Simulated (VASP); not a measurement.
A convergence study with VASP on TiC (rock salt): one setting is varied, all else stays as given below, so the limit is that of these other settings. Each run relaxes cell and ions from the cell shown. The basis is that of the starting cell, so low cut-offs carry a Pulay error.

```
TiC
1.0
    0.00000     2.16500     2.16500
    2.16500     0.00000     2.16500
    2.16500     2.16500     0.00000
Ti C
1 1
Cartesian
  0.00000   0.00000   0.00000
  2.16500   2.16500   2.16500
```

The numbers are results of PBEsol GGA, VASP's PBE PAW potentials (set 64) (plane waves; VASP), not measurements. The tightest run used: 800 eV cut-off, 12×12×12 Γ-centred mesh, first-order Methfessel-Paxton smearing of 0.10 eV, potentials Ti_sv C.

```csv
setting,relaxed volume (Å³/atom),E (eV/atom),plane waves
ENCUT = 250,9.323,-9.9627,190
ENCUT = 300,9.641,-9.9222,259
ENCUT = 350,9.768,-9.9042,311
ENCUT = 400,9.843,-9.9028,380
```

These are the cheaper rows. Estimate the results at ENCUT = 800, and how far the last row shown lies from them.

```csv
quantity,tightest run,last row shown is off by
relaxed volume (Å³/atom),9.902,-0.059
E (eV/atom),-9.9036,0.0007
```

The compound is TiC in the rock salt structure.
